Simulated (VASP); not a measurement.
# Ag7Sn5 in VASP: further runs

The runs below take Ag7Sn5 through single point, with PBE.

Program: VASP 6.6.1. These are calculated values, not measurements. Logs are shortened: lines on timing, memory, paths and dates and some standing lists are left out, and cuts for length are marked.

## 1. The cell of the first run

The cell holds a disordered packing, 24 atoms: a = 8.331 Å, b = 8.221 Å, c = 8.300 Å, α = 93.31°, β = 87.31°, γ = 91.29°.

## 2. Single point, PBE

The input, INCAR:

```
PREC = Accurate ; ENCUT = 520
EDIFF = 1E-6 ; ISMEAR = -1
SIGMA = 0.1163 ; LREAL = Auto
LASPH = True ; NELM = 100
ALGO = Normal ; ISIF = 2
LWAVE = False ; LCHARG = False
GGA = PE ; ISYM = 0
NBANDS = 165
```

The input, KPOINTS:

```
Automatic mesh
0
Gamma
  1 1 1
  0.25 0.25 0.25
```

The input, POSCAR:

```
Ag7Sn5
1.0
    8.3282380000     -0.0906800000      0.1941310000
   -0.0906800000      8.2169270000     -0.2378250000
    0.1941310000     -0.2378250000      8.2945030000
Ag Sn
14 10
Direct
    0.9800925067      0.7886595622      0.9740071975
    0.7133498088      0.7408887213      0.1560894665
    0.7619868984      0.8714882327      0.5189707461
    0.2345988760      0.9617740319      1.0206478911
    0.3646808411      0.8832692943      0.5269381015
    0.1646649976      0.5758353423      0.7444429714
    0.3913969485      0.2113992240      0.2311158052
    0.0994132251      0.8106568418      0.3101326595
    0.8387634052      0.4904734215      0.7709838507
    0.7514940024      0.0075485895      0.0327078019
    0.5657610509      0.5864864388      0.4272471031
    0.7838645637      0.4460317420      0.0927338368
    0.1294531280      0.2452012973      0.8962318940
    1.0499727733      0.8456383202      0.6957587054
    0.4590316765      0.4166237716      0.9393677078
    0.8660663283      0.1518910922      0.7554845874
    0.1179116351      0.4544584957      0.1472723909
    0.4254655148      0.3653752110      0.5925542873
    0.5012780058      0.0696100437      0.7847314550
    0.1260666763      0.2087581680      0.4055246543
    0.9201908466      0.5776030727      0.4376048669
    0.3928297101      0.7563837503      0.2341901065
    0.7352884736      0.2300637752      0.4000895088
    0.5134389665      0.7319920282      0.8216983687
```

Potentials or basis: VASP PAW PBE potentials, release 64 (Ag, Sn_d).

The run is started by

```
$ cat potpaw_PBE.64/Ag/POTCAR potpaw_PBE.64/Sn_d/POTCAR > POTCAR
$ mpirun -np 1 vasp_std > vasp.out
```

OUTCAR:

```text
PREC = Accurate
   ENCUT = 520
   EDIFF = 1E-6
   ISMEAR = -1
   LREAL = Auto
   LASPH = True
   NELM = 100
   ISIF = 2
   GGA = PE
   ISYM = 0

 ion  position               nearest neighbor table
   1  0.980  0.789  0.974-  14 2.42   4 2.56  10 2.66   2 2.66   6 2.92   8 3.00   9 3.13  12 3.40
                            17 3.42
   2  0.713  0.741  0.156-  10 2.48  12 2.53   1 2.66  22 2.72  11 2.86   3 3.18  24 3.30  21 3.33
                             8 3.54
   3  0.762  0.871  0.519-  21 2.81  14 2.89  11 2.91  16 3.08  23 3.18   2 3.18   8 3.27   5 3.31
                            19 3.40  24 3.41
   4  0.235  0.962  0.021-   1 2.56  13 2.78  22 2.90   8 2.93   7 2.94  19 3.04  14 3.25  24 3.34

   5  0.365  0.883  0.527-  22 2.59  19 2.83  14 2.93   8 2.94  11 3.04  24 3.13   3 3.31   6 3.53
                            20 3.59
   6  0.165  0.576  0.744-  14 2.50   9 2.79   1 2.92  18 2.99  13 3.06  24 3.23  15 3.33  21 3.34
                             5 3.53  17 3.55
   7  0.391  0.211  0.231-  20 2.59   4 2.94  15 3.05  17 3.19  18 3.21  23 3.25
   8  0.099  0.811  0.310-  22 2.54  21 2.64   4 2.93   5 2.94   1 3.00  17 3.16  14 3.21   3 3.27
                            20 3.33   2 3.54
   9  0.839  0.490  0.771-  12 2.73   6 2.79  16 2.79  21 2.94   1 3.13  24 3.39  13 3.42  14 3.45
                            15 3.45
  10  0.751  0.008  0.033-   2 2.48   1 2.66  16 2.77  19 3.07  24 3.43  23 3.46
  11  0.566  0.586  0.427-  18 2.57  22 2.68   2 2.86   3 2.91  21 2.96   5 3.04  23 3.27  12 3.40
                            24 3.43
  12  0.784  0.446  0.093-   2 2.53   9 2.73  17 2.84  15 3.04  23 3.20  21 3.25   1 3.40  11 3.40
                            16 3.64
  13  0.129  0.245  0.896-  16 2.61  17 2.62   4 2.78   6 3.06  15 3.08   9 3.42  19 3.51  18 3.61

  14  0.050  0.846  0.696-   1 2.42   6 2.50   3 2.89   5 2.93  16 2.98  21 3.19   8 3.21   4 3.25
                             9 3.45
  15  0.459  0.417  0.939-  24 2.84  18 2.91  12 3.04   7 3.05  19 3.08  13 3.08  17 3.27   6 3.33
                             9 3.45  22 3.64
  16  0.866  0.152  0.755-  13 2.61  10 2.77   9 2.79  14 2.98   3 3.08  19 3.10  23 3.29  20 3.59
                            12 3.64
  17  0.118  0.454  0.147-  13 2.62  12 2.84  21 2.99  20 3.03   8 3.16   7 3.19  15 3.27  22 3.41
                             1 3.42   6 3.55
  18  0.425  0.365  0.593-  11 2.57  15 2.91   6 2.99  19 3.08  23 3.16  20 3.21   7 3.21  24 3.55
                            13 3.61
  19  0.501  0.070  0.785-  24 2.81   5 2.83   4 3.04  10 3.07  18 3.08  15 3.08  16 3.10   3 3.40
                            13 3.51
  20  0.126  0.209  0.406-   7 2.59  17 3.03  18 3.21  23 3.27   8 3.33  21 3.51   5 3.59  16 3.59

  21  0.920  0.578  0.438-   8 2.64   3 2.81   9 2.94  11 2.96  17 2.99  14 3.19  23 3.22  12 3.25
                             2 3.33   6 3.34  20 3.51
  22  0.393  0.756  0.234-   8 2.54   5 2.59  11 2.68   2 2.72   4 2.90  17 3.41  24 3.52  15 3.64

  23  0.735  0.230  0.400-  18 3.16   3 3.18  12 3.20  21 3.22   7 3.25  20 3.27  11 3.27  16 3.29
                            10 3.46
  24  0.513  0.732  0.822-  19 2.81  15 2.84   5 3.13   6 3.23   2 3.30   4 3.34   9 3.39   3 3.41
                            11 3.43  10 3.43  22 3.52  18 3.55

IMPORTANT INFORMATION: All symmetrisations will be switched off!
NOSYMM: (Re-)initialisation of all symmetry stuff for point group C_1.

----------------------------------------------------------------------------------------

                                     Primitive cell

  volume of cell :     566.7732

  direct lattice vectors                    reciprocal lattice vectors
     8.328238000 -0.090680000  0.194131000     0.120151698  0.001245606 -0.002776409
    -0.090680000  8.216927000 -0.237825000     0.001245606  0.121813991  0.003463571
     0.194131000 -0.237825000  8.294503000    -0.002776409  0.003463571  0.120726065

  length of vectors
     8.330993812  8.220868136  8.300182383     0.120190227  0.121869588  0.120807647

  position of ions in fractional coordinates (direct lattice)
     0.980092507  0.788659562  0.974007198
     0.713349809  0.740888721  0.156089466
     0.761986898  0.871488233  0.518970746
     0.234598876  0.961774032  0.020647891
     0.364680841  0.883269294  0.526938102
     0.164664998  0.575835342  0.744442971
[... 16 lines left out ...]
     0.735288474  0.230063775  0.400089509
     0.513438966  0.731992028  0.821698369

  ion indices of the primitive-cell ions
   primitive index   ion index
                 1           1
                 2           2
                 3           3
                 4           4
                 5           5
                 6           6
[... 16 lines left out ...]
                23          23
                24          24

----------------------------------------------------------------------------------------

 KPOINTS: Automatic mesh

Automatic generation of k-mesh.
 Grid dimensions read from file:
 generate k-points for:    1    1    1

 Generating k-lattice:

  Cartesian coordinates                     Fractional coordinates (reciprocal lattice)
     0.120151698  0.001245606 -0.002776409     1.000000000 -0.000000000  0.000000000
     0.001245606  0.121813991  0.003463571     0.000000000  1.000000000  0.000000000
    -0.002776409  0.003463571  0.120726065     0.000000000  0.000000000  1.000000000

  Length of vectors
     0.120190227  0.121869588  0.120807647

  Shift w.r.t. Gamma in fractional coordinates (k-lattice)
     0.250000000  0.250000000  0.250000000

 Subroutine IBZKPT returns following result:
 ===========================================

 Found      1 irreducible k-points:

 Following reciprocal coordinates:
            Coordinates               Weight
  0.250000  0.250000  0.250000      2.000000
   k-points           NKPTS =      1   k-points in BZ     NKDIM =      1   number of bands    NBANDS=    165
   number of dos      NEDOS =    301   number of ions     NIONS =     24
   total plane-waves  NPLWV = 262144
   dimension x,y,z NGX =    64 NGY =   64 NGZ =   64
   dimension x,y,z NGXF=   128 NGYF=  128 NGZF=  128
   ions per type =              14  10
   NGX,Y,Z   is equivalent  to a cutoff of  12.77, 12.94, 12.82 a.u.
   NGXF,Y,Z  is equivalent  to a cutoff of  25.54, 25.88, 25.64 a.u.
 SYSTEM =  unknown system
   PREC   = accura    normal or accurate (medium, high low for compatibility)
   ISTART =      0    job   : 0-new  1-cont  2-samecut
   ICHARG =      2    charge: 1-file 2-atom 10-const
   ISPIN  =      1    spin polarized calculation?
   LNONCOLLINEAR =      F non collinear calculations
   LSORBIT =      F    spin-orbit coupling
   LASPH  =      T    aspherical Exc in radial PAW
   ENCUT  =  520.0 eV  38.22 Ry    6.18 a.u.  15.49 15.29 15.43*2*pi/ulx,y,z
   NELM   =    100;   NELMIN=  2; NELMDL= -5     # of ELM steps
   EDIFF  = 0.1E-05   stopping-criterion for ELM
   LREAL  =      T    real-space projection
   EDIFFG = 0.1E-04   stopping-criterion for IOM
   NSW    =      0    number of steps for IOM
   IBRION =     -1    ionic relax: 0-MD 1-quasi-New 2-CG
   NFREE  =      0    steps in history (QN), initial steepest desc. (CG)
   ISIF   =      2    stress and relaxation
   ISYM   =      0    0-nonsym 1-usesym 2-fastsym
   POTIM  = 0.5000    time-step for ionic-motion
   TEBEG  =    0.0;   TEEND  =   0.0 temperature during run
   PSTRESS=    0.0 pullay stress
   NELECT =     294.0000    total number of electrons
   NUPDOWN=      -1.0000    fix difference up-down
   EMIN   =  10.00;   EMAX   =-10.00  energy-range for DOS
   EFERMI =   0.00;   METHOD = LEGACY
   ISMEAR =    -1;   SIGMA  =   0.12  broadening in eV -4-tet -1-fermi 0-gaus
   EFERMI_NEDOS =   21; number of points for ismear=-14 and -15
   IALGO  =     38    algorithm
   IMIX   =      4    mixing-type and parameters
     AMIX     =   0.40;   BMIX     =  1.00
     AMIX_MAG =   1.60;   BMIX_MAG =  1.00
  volume/ion in A,a.u.               =      23.62       159.37
  Fermi-wavevector in a.u.,A,eV,Ry     =   1.315389  2.485725 23.541452  1.730248
  Thomas-Fermi vector in A             =   2.445575
   LORBIT       =      0    0 simple, 1 ext, 2 COOP (PROOUT), +10 PAW based schemes
   GGA     = PE    functional components
   LHFCALC =     F    Hartree Fock is set to
   AEXX    =    0.0000 exact exchange contribution
   IVDW    =     0    specifies the selected vdW correction
   LEPSILON=     F    determine dielectric tensor
   LRPA    =     F    only Hartree local field effects (RPA)
 non-spin polarized calculation
  energy-cutoff  :      520.00
  volume of cell :      566.77
 maximum number of plane-waves:     15254
 NGX is ok and might be reduce to    64
   NGX = 31   NGY = 31   NGZ = 31

 number of electron     293.9999970 magnetization

 Free energy of the ion-electron system (eV)
  ---------------------------------------------------
  ext. energy  EPLUGINS =         0.00000000
  ---------------------------------------------------
  free energy    TOTEN  =       -69.38184268 eV

  energy without entropy =      -68.91242783  energy(sigma->0) =      -69.14713525

 E-fermi :   7.1024     XC(G=0): -10.5689

 val. band max:        7.0374029008   @ k =   0.2500   0.2500   0.2500
 cond. band min:       7.1972476110   @ k =   0.2500   0.2500   0.2500
 fundamental gap:      0.1598447102
 Fermi energy:         7.1024162307

 k-point     1 :       0.2500    0.2500    0.2500
  band No.  band energies     occupation
      1     -14.6780      2.00000
      2     -14.6240      2.00000
      3     -14.5768      2.00000
      4     -14.5669      2.00000
      5     -14.5543      2.00000
      6     -14.5514      2.00000
[... 151 lines left out ...]
    158       9.2027      0.00000
    159       9.5170      0.00000
 [bands above 159 left out]

------------------------ aborting loop because EDIFF is reached ----------------------------------------

  FORCE on cell =-STRESS in cart. coord.  units (eV):
  Direction    XX          YY          ZZ          XY          YZ          ZX
  --------------------------------------------------------------------------------------
  -------------------------------------------------------------------------------------
  Total       12.4176408     18.7550977     11.6259099     -2.8701021     -7.6718200     -6.6383471
  in kB       35.1026864     53.0176644     32.8645896     -8.1133201    -21.6870093    -18.7655465
  external PRESSURE =      40.3283135 kB  Pullay stress =       0.0000000 kB

 VOLUME and BASIS-vectors are now :
 -----------------------------------------------------------------------------
  energy-cutoff  :      520.00
  volume of cell :      566.77
      direct lattice vectors                 reciprocal lattice vectors
     8.328238000 -0.090680000  0.194131000     0.120151698  0.001245606 -0.002776409
    -0.090680000  8.216927000 -0.237825000     0.001245606  0.121813991  0.003463571
     0.194131000 -0.237825000  8.294503000    -0.002776409  0.003463571  0.120726065

 POSITION                                       TOTAL-FORCE (eV/Angst)
 -----------------------------------------------------------------------------------
      8.28001      6.15984      8.08161        -0.768371     -1.610983      1.637902
      5.90406      5.98602      1.25697        -0.340224     -0.173021      1.417810
      6.36773      6.96843      4.24527        -0.172046      0.455068      0.057611
      1.87059      7.87664     -0.01193         1.032237      0.585367      0.087556
      3.05935      7.09937      4.23142        -0.158274      0.148234      0.926355
      1.46367      4.53962      6.06980         1.134601     -1.408829      0.242406
[... 16 lines left out ...]
      6.18047      1.72859      3.40657         0.349486     -0.144001     -0.178895
      4.36918      5.77275      6.74117         0.329758     -0.420209     -0.248448
 -----------------------------------------------------------------------------------
    total drift:                                0.030646      0.012653     -0.005946

  FREE ENERGIE OF THE ION-ELECTRON SYSTEM (eV)
  ---------------------------------------------------
  free  energy   TOTEN  =       -69.3818426807 eV

  energy  without entropy=      -68.9124278278  energy(sigma->0) =      -69.14713525
```

It took 3.2 min on 1 thread of Intel Xeon Platinum 8259CL at 2.50GHz (Skylake/Cascade Lake), shared host; peak memory 0.57 GiB.

Results:

```
Free energy   : -69.3818 eV
Pressure      : 4.0 GPa
Largest force : 3.263 eV/Å
```

Forces in eV/Å, atoms in the order of the input:
```
Ag  -0.768 -1.611  1.638
Ag  -0.340 -0.173  1.418
Ag  -0.172  0.455  0.058
Ag   1.032  0.585  0.088
Ag  -0.158  0.148  0.926
Ag   1.135 -1.409  0.242
Ag   1.094  0.037 -0.786
Ag  -1.176  1.097  0.171
Ag  -0.399  0.429 -0.260
Ag  -0.444  1.997 -0.307
Ag   0.836  0.312 -0.108
Ag   0.011 -1.514  0.040
Ag   0.649 -0.154 -0.452
Ag   0.020  2.117 -2.483
Sn   0.673 -0.527  0.638
Sn  -0.768 -0.390 -1.063
Sn   0.437  0.974  0.269
Sn  -1.441 -0.741  0.152
Sn   0.031  0.827  0.459
Sn  -0.654 -0.488  1.174
Sn  -0.722 -1.085  0.540
Sn   0.445 -0.325 -1.927
Sn   0.349 -0.144 -0.179
Sn   0.330 -0.420 -0.248
```

Caveat: the k points lie up to 0.77 Å⁻¹ apart; the atoms stand as in a frame of molecular dynamics; spin-orbit coupling is left out, which moves the levels of the heavy elements.

## 3. Single point, PBE

The input, INCAR:

```
  ALGO = Normal
  EDIFF = 1E-7
  ENCUT = 520
  GGA = PE
  ISIF = 2
  ISMEAR = -1
  ISYM = 0
  LASPH = True
  LCHARG = False
  LREAL = Auto
  LWAVE = False
  NBANDS = 165
  NELM = 80
  PREC = Accurate
  SIGMA = 0.1163
```

KPOINTS is that of step 2.

The input, POSCAR:

```
Ag7Sn5
1.0
    8.3282380000     -0.0906800000      0.1941310000
   -0.0906800000      8.2169270000     -0.2378250000
    0.1941310000     -0.2378250000      8.2945030000
Ag Sn
14 10
Direct
    0.9681634049      0.7164887818      0.9950339899
    0.7024605180      0.7740937596      0.1980901671
    0.7362443510      0.8811656980      0.5401348797
    0.2709866989      0.9875443961      1.0554615300
    0.4165103782      0.9282633746      0.5355165537
    0.1934069521      0.5584812230      0.7528573456
    0.4306336839      0.2288171175      0.2023701822
    0.0883385728      0.8642724524      0.3175616840
    0.8542285375      0.4854606524      0.7326702323
    0.7413243217      0.0446242826      0.0315155396
    0.5965251565      0.6008838337      0.4251390557
    0.7584156292      0.4330526920      0.1234236424
    0.1471646759      0.2676724092      0.9050594068
    1.0373073031      0.8722190838      0.6762893448
    0.4901373737      0.4017275840      0.9658218225
    0.8448376190      0.1374566950      0.7373310332
    0.1161850938      0.5293587095      0.1441404755
    0.3997765614      0.3489456165      0.5711969684
    0.4995899182      0.0867483193      0.8115117963
    0.1422453705      0.1762489976      0.4122162813
    0.9312123144      0.5688759394      0.4437873785
    0.3736702448      0.7048336737      0.2003213562
    0.7714011136      0.2467835655      0.4037081465
    0.4890882545      0.7284813503      0.8749313714
```

Potentials or basis: VASP PAW PBE potentials, release 64 (Ag, Sn_d).

The run is started by

```
$ cat potpaw_PBE.64/Ag/POTCAR potpaw_PBE.64/Sn_d/POTCAR > POTCAR
$ mpirun -np 1 vasp_std > vasp.out
```

OUTCAR:

```text
EDIFF = 1E-7
   ENCUT = 520
   GGA = PE
   ISIF = 2
   ISMEAR = -1
   ISYM = 0
   LASPH = True
   LREAL = Auto
   NELM = 80
   PREC = Accurate

 ion  position               nearest neighbor table
   1  0.968  0.716  0.995-  17 2.42   2 2.75   6 2.95   9 2.98  14 3.03   8 3.08  12 3.09  10 3.32
                             4 3.36
   2  0.702  0.774  0.198-  11 2.54  10 2.69   1 2.75  22 2.78  12 2.88   3 2.95  24 3.29  21 3.40
                             8 3.46
   3  0.736  0.881  0.540-  11 2.70   5 2.70  16 2.76  14 2.80   2 2.95  21 3.11  23 3.27  19 3.33
[... 385 lines left out ...]
  Total       14.5322314     19.3542332     12.3929830      1.1727678     -6.9308064      0.4675708
  in kB       41.0802959     54.7113246     35.0329826      3.3152273    -19.5922823      1.3217478
  external PRESSURE =      43.6082011 kB  Pullay stress =       0.0000000 kB

 VOLUME and BASIS-vectors are now :
 -----------------------------------------------------------------------------
  energy-cutoff  :      520.00
  volume of cell :      566.77
      direct lattice vectors                 reciprocal lattice vectors
     8.328238000 -0.090680000  0.194131000     0.120151698  0.001245606 -0.002776409
    -0.090680000  8.216927000 -0.237825000     0.001245606  0.121813991  0.003463571
     0.194131000 -0.237825000  8.294503000    -0.002776409  0.003463571  0.120726065

 POSITION                                       TOTAL-FORCE (eV/Angst)
 -----------------------------------------------------------------------------------
      8.19129      5.56290      8.27086        -1.469820      2.160040     -1.932956
      5.81852      6.24986      1.59533         0.622274      0.754103     -0.465959
      6.15657      7.04525      4.41352         0.349999      0.019854     -0.182967
      2.17806      8.07682      0.27777        -0.692941     -0.296616     -0.349469
      3.48858      7.46234      4.30194        -0.933459     -0.503139     -0.756739
      1.70625      4.39241      6.14930        -0.107521      0.493173     -0.133883
[... 16 lines left out ...]
      6.48041      1.86184      3.43962        -0.192516     -0.449442     -0.027230
      4.17704      5.73345      7.17882         0.887147      0.466432     -1.300439
 -----------------------------------------------------------------------------------
    total drift:                                0.034418     -0.002243     -0.013253

  FREE ENERGIE OF THE ION-ELECTRON SYSTEM (eV)
  ---------------------------------------------------
  free  energy   TOTEN  =       -69.3667362806 eV

  energy  without entropy=      -68.9202276869  energy(sigma->0) =      -69.14348198
```

stdout:

```text
POSCAR found type information on POSCAR AgSn
 POSCAR found :  2 types and      24 ions
 scaLAPACK will be used
 LDA part: xc-table for (Slater+PW92), standard interpolation
 POSCAR, INCAR and KPOINTS ok, starting setup
 FFT: planning ... GRIDC
 FFT: planning ... GRID_SOFT
 FFT: planning ... GRID
 WAVECAR not read
 entering main loop
```

Run time: 4.1 min. Hardware: 1 thread of Intel Xeon Platinum 8259CL at 2.50GHz (Skylake/Cascade Lake), shared host; peak memory 0.56 GiB.

Results:

```yaml
Free_energy: -69.3667 eV
Pressure: 4.4 GPa
Largest_force: 3.598 eV/Å
```

Forces in eV/Å, atoms in the order of the input:
```
Ag  -1.470  2.160 -1.933
Ag   0.622  0.754 -0.466
Ag   0.350  0.020 -0.183
Ag  -0.693 -0.297 -0.349
Ag  -0.933 -0.503 -0.757
Ag  -0.108  0.493 -0.134
Ag   0.313 -0.414  1.656
Ag  -0.481 -0.284  0.348
Ag  -0.465 -0.258  1.252
Ag   0.158  0.041  0.628
Ag  -1.057 -1.179  0.846
Ag   0.692 -0.093  0.128
Ag  -0.233 -0.452  0.078
Ag   0.629 -0.267  0.147
Sn  -0.041  0.785 -1.818
Sn   0.956  0.818 -0.144
Sn  -0.154 -3.521  0.724
Sn   0.234  0.355  0.373
Sn  -0.623 -0.497  0.139
Sn  -0.215  0.095 -0.203
Sn   0.431  0.675 -0.753
Sn   1.393  1.551  1.750
Sn  -0.193 -0.449 -0.027
Sn   0.887  0.466 -1.300
```

Levels at points of the mesh, in eV from the Fermi level:
| k point | band 143 | band 144 | band 145 | band 146 | band 147 | band 148 | band 149 | band 150 | band 151 | band 152 |
| --- | --- | --- | --- | --- | --- | --- | --- | --- | --- | --- |
| (0.25, 0.25, 0.25) | -0.81 | -0.73 | -0.57 | -0.35 | -0.06 | 0.08 | 0.28 | 0.51 | 0.75 | 0.84 |

Caveat: the k points lie up to 0.77 Å⁻¹ apart; the atoms stand as in a frame of molecular dynamics; spin-orbit coupling is left out, which moves the levels of the heavy elements.

(Part 1 of 2 ends here.)
